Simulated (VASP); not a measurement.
Output of a VASP run:

OUTCAR:
```
 ion  position               nearest neighbor table
   1  0.000  0.000  0.500-
   2  0.500  0.000  0.848-   6 2.33   6 2.33   8 2.51   8 2.51   4 2.80   4 2.80   4 2.80   4 2.80
  LATTYP: Found a simple tetragonal cell.
 ALAT       =     3.9566600000
 C/A-ratio  =     2.5731369387
 Subroutine PRICEL returns:
 Original cell was already a primitive cell.
 Subroutine GETGRP returns: Found 16 space group operations
The static configuration has the point symmetry D_4h.
The dynamic configuration has the point symmetry D_4h.
The overall configuration has the point symmetry D_4h.
 Subroutine INISYM returns: Found 16 space group operations
 Subroutine IBZKPT returns following result:
 Found     12 irreducible k-points:

 Following reciprocal coordinates:
            Coordinates               Weight
  0.000000  0.000000  0.000000      1.000000
  0.250000  0.000000  0.000000      4.000000
  0.500000  0.000000  0.000000      2.000000
  0.250000  0.250000  0.000000      4.000000
  0.500000  0.250000  0.000000      4.000000
  0.500000  0.500000  0.000000      1.000000
  0.000000  0.000000  0.500000      1.000000
  0.250000  0.000000  0.500000      4.000000
  0.500000  0.000000  0.500000      2.000000
  0.250000  0.250000  0.500000      4.000000
  0.500000  0.250000  0.500000      4.000000
  0.500000  0.500000  0.500000      1.000000
   k-points           NKPTS =     12   k-points in BZ     NKDIM =     12   number of bands    NBANDS=     86
   number of dos      NEDOS =    301   number of ions     NIONS =      8
   total plane-waves  NPLWV =  34560
   dimension x,y,z NGX =    24 NGY =   24 NGZ =   60
   dimension x,y,z NGXF=    48 NGYF=   48 NGZF=  120
   ions per type =               1   4   3
   PREC   = accura    normal or accurate (medium, high low for compatibility)
   ISTART =      0    job   : 0-new  1-cont  2-samecut
   ICHARG =      2    charge: 1-file 2-atom 10-const
   ISPIN  =      1    spin polarized calculation?
   LNONCOLLINEAR =      T non collinear calculations
   LSORBIT =      T    spin-orbit coupling
   INIWAV =      1    electr: 0-lowe 1-rand  2-diag
   ENCUT  =  300.0 eV  22.05 Ry    4.70 a.u.   5.59  5.59 14.38*2*pi/ulx,y,z
   NELM   =    100;   NELMIN=  2; NELMDL= -5     # of ELM steps
   EDIFF  = 0.1E-05   stopping-criterion for ELM
   LREAL  =      F    real-space projection
   NLSPLINE    = F    spline interpolate recip. space projectors
   LMAXMIX     =    4 max onsite mixed and CHGCAR
   VOSKOWN=      0    Vosko Wilk Nusair interpolation
   EDIFFG = 0.1E-04   stopping-criterion for IOM
   NSW    =      0    number of steps for IOM
   NBLOCK =      1;   KBLOCK =      1    inner block; outer block
   IBRION =     -1    ionic relax: 0-MD 1-quasi-New 2-CG
   NFREE  =      0    steps in history (QN), initial steepest desc. (CG)
   ISIF   =      2    stress and relaxation
   ISYM   =      2    0-nonsym 1-usesym 2-fastsym
   TEIN   =    0.0    initial temperature
   TEBEG  =    0.0;   TEEND  =   0.0 temperature during run
   SMASS  =  -3.00    Nose mass-parameter (am)
   PSTRESS=    0.0 pullay stress
   NELECT =      72.0000    total number of electrons
   EFERMI =   0.00;   METHOD = LEGACY
   ISMEAR =    -1;   SIGMA  =   0.10  broadening in eV -4-tet -1-fermi 0-gaus
   IALGO  =     38    algorithm
   LDIAG  =      T    sub-space diagonalisation (order eigenvalues)
   IMIX   =      4    mixing-type and parameters
     AMIX     =   0.40;   BMIX     =  1.00
     AMIX_MAG =   1.60;   BMIX_MAG =  1.00
     AMIN     =   0.10
   GGA     = CA    functional components
   VOSKOWN =     0    Vosko Wilk Nusair interpolation
   LHFCALC =     F    Hartree Fock is set to
   LHFONE  =     F    Hartree Fock one center treatment
   AEXX    =    0.0000 exact exchange contribution
   IVDW    =     0    specifies the selected vdW correction
   LEPSILON=     F    determine dielectric tensor
   LRPA    =     F    only Hartree local field effects (RPA)
  energy-cutoff  :      300.00
  volume of cell :      159.39
...
```

File OSZICAR:
```
       N       E                     dE             d eps       ncg     rms          rms(c)
DAV:   1     0.475032844168E+03    0.47503E+03   -0.23072E+04  2064   0.135E+03
DAV:   2     0.358493233012E+02   -0.43918E+03   -0.42081E+03  2064   0.355E+02
DAV:   3    -0.283018848162E+02   -0.64151E+02   -0.62473E+02  2262   0.133E+02
DAV:   4    -0.315756579344E+02   -0.32738E+01   -0.32500E+01  2348   0.296E+01
DAV:   5    -0.316400409169E+02   -0.64383E-01   -0.64212E-01  2344   0.410E+00    0.125E+01
DAV:   6    -0.290517014724E+02    0.25883E+01   -0.73464E+00  2664   0.488E+01    0.966E+00
DAV:   7    -0.291512395224E+02   -0.99538E-01   -0.52100E+00  2260   0.116E+01    0.455E+00
DAV:   8    -0.290993797300E+02    0.51860E-01   -0.29422E-01  2726   0.437E+00    0.181E+00
DAV:   9    -0.290940285178E+02    0.53512E-02   -0.76173E-02  2522   0.307E+00    0.411E-01
DAV:  10    -0.290939821147E+02    0.46403E-04   -0.41356E-03  2334   0.464E-01    0.229E-01
DAV:  11    -0.290938935972E+02    0.88518E-04   -0.47415E-04  2554   0.104E-01    0.165E-01
DAV:  12    -0.290938643116E+02    0.29286E-04   -0.12283E-04  2476   0.565E-02    0.607E-02
DAV:  13    -0.290938629101E+02    0.14015E-05   -0.32815E-05  2442   0.308E-02    0.811E-03
DAV:  14    -0.290938627742E+02    0.13589E-06   -0.38670E-06  2140   0.151E-02
   1 F= -.29093863E+02 E0= -.29078281E+02  d E =-.311635E-01  mag=    -0.0000     0.0000     0.0000
```

File OUTCAR:
```
------------------------ aborting loop because EDIFF is reached ----------------------------------------
  FORCE on cell =-STRESS in cart. coord.  units (eV):
  Direction    XX          YY          ZZ          XY          YZ          ZX
  --------------------------------------------------------------------------------------
  Total        1.9756097      1.9756097     -0.0478532      0.0000000      0.0000000     -0.0000000
  in kB       19.8592407     19.8592407     -0.4810299      0.0000000      0.0000000     -0.0000000
  external PRESSURE =      13.0791505 kB  Pullay stress =       0.0000000 kB
  volume of cell :      159.39
      direct lattice vectors                 reciprocal lattice vectors
     3.956660000  0.000000000  0.000000000     0.252738421  0.000000000  0.000000000
     0.000000000  3.956660000  0.000000000     0.000000000  0.252738421  0.000000000
     0.000000000  0.000000000 10.181028000     0.000000000  0.000000000  0.098221908
 POSITION                                       TOTAL-FORCE (eV/Angst)
 -----------------------------------------------------------------------------------
      0.00000      0.00000      5.09051        -0.000000     -0.000000      0.000000
      1.97833      0.00000      8.63799        -0.000000      0.000000      0.239340
      1.97833      0.00000      1.54304        -0.000000     -0.000000     -0.239340
      0.00000      1.97833      8.63799         0.000000     -0.000000      0.239340
      0.00000      1.97833      1.54304        -0.000000     -0.000000     -0.239340
      1.97833      1.97833      7.39855        -0.000000      0.000000     -0.511255
      1.97833      1.97833      2.78247        -0.000000     -0.000000      0.511255
      0.00000      0.00000      0.00000        -0.000000     -0.000000      0.000000
 -----------------------------------------------------------------------------------
    total drift:                                0.000000      0.000000     -0.000000
  FREE ENERGIE OF THE ION-ELECTRON SYSTEM (eV)
  ---------------------------------------------------
  free  energy   TOTEN  =       -29.0938627742 eV

  energy  without entropy=      -29.0626992776  energy(sigma->0) =      -29.07828103

 total charge

# of ion       s       p       d       tot
------------------------------------------
    1        1.843   4.668   0.056   6.566
    2        0.582   0.535   9.768  10.885
    3        0.582   0.535   9.768  10.885
    4        0.582   0.535   9.768  10.885
    5        0.582   0.535   9.768  10.885
    6        1.036   1.521   0.000   2.557
    7        1.036   1.521   0.000   2.557
    8        1.015   1.523   0.000   2.538
--------------------------------------------------
tot          7.258  11.372  39.128  57.758

 magnetization (x)

# of ion       s       p       d       tot
------------------------------------------
    1        0.000   0.000   0.000   0.000
    2        0.000   0.000   0.000   0.000
    3        0.000  -0.000   0.000  -0.000
    4        0.000   0.000   0.000   0.000
    5       -0.000   0.000   0.000  -0.000
    6        0.000   0.000   0.000   0.000
    7        0.000   0.000   0.000   0.000
    8        0.000   0.000   0.000   0.000
--------------------------------------------------
tot          0.000   0.000   0.000   0.000

 magnetization (y)

# of ion       s       p       d       tot
------------------------------------------
    1        0.000   0.000  -0.000   0.000
    2       -0.000   0.000   0.000  -0.000
    3       -0.000   0.000   0.000  -0.000
    4        0.000   0.000   0.000   0.000
    5        0.000   0.000   0.000   0.000
    6       -0.000   0.000   0.000  -0.000
...
```
(Selected blocks of OUTCAR.)

File POSCAR:
```
CsZn4P3
1
    3.9566600000     0.0000000000     0.0000000000
    0.0000000000     3.9566600000     0.0000000000
    0.0000000000     0.0000000000    10.1810280000
Cs Zn P
1 4 3
Direct
  0.0000000000   0.0000000000   0.5000000000
  0.5000000000   0.0000000000   0.8484400000
  0.5000000000   0.0000000000   0.1515600000
  0.0000000000   0.5000000000   0.8484400000
  0.0000000000   0.5000000000   0.1515600000
  0.5000000000   0.5000000000   0.7267000000
  0.5000000000   0.5000000000   0.2733000000
  0.0000000000   0.0000000000   0.0000000000
```

**Question.** Write an INCAR and KPOINTS that could have produced this output.

**Answer.** One answer among several that fit: the input of the run itself, LDA (Ceperley-Alder, Perdew-Zunger) with spin-orbit coupling, plane waves, VASP's LDA PAW potentials (set 64).

INCAR:
```
LWAVE = F
EDIFF = 1E-6
LREAL = F
MAGMOM = 24*0.0
ISIF = 2   ! forces and stress, cell fixed
ALGO = Normal
ENCUT = 300   ! plane-wave cut-off (eV)
GGA_COMPAT = F
LMAXMIX = 4   ! l cut-off of mixed one-centre charges
SYSTEM = CsZn4P3
PREC = Accurate
LSORBIT = T
LNONCOLLINEAR = T
LCHARG = F
ISMEAR = -1
LORBIT = 11   ! lm-projected
SIGMA = 0.1
LASPH = T
NELM = 100
```

KPOINTS:
```
K-points
0
G
4 4 2
```

POTCAR, in this order: Cs_sv Zn P (LDA.64 set). Program: vasp_ncl.

At this cut-off the stress carries a Pulay error, which pulls relaxed volumes low.

The structure comes from a computed database's CsZn4P3 entry; how it stands against other phases isn't given here. The cell was not relaxed at this level. The k-mesh is coarse (spacing up to 0.40 per Å, 2π included), so the numbers may not be converged in it. The run is one of a series of settings (GGA_COMPAT = .FALSE., LNONCOLLINEAR = .TRUE., LSORBIT = .TRUE., MAGMOM = 0.0 0.0 0.0 0.0 0.0 0.0 0.0 0.0 0.0 0.0 0.0 0.0 0.0 0.0 0.0 0.0 0.0 0.0 0.0 0.0 0.0 0.0 0.0 0.0, program vasp_ncl against the base run), some of them coarse on purpose.
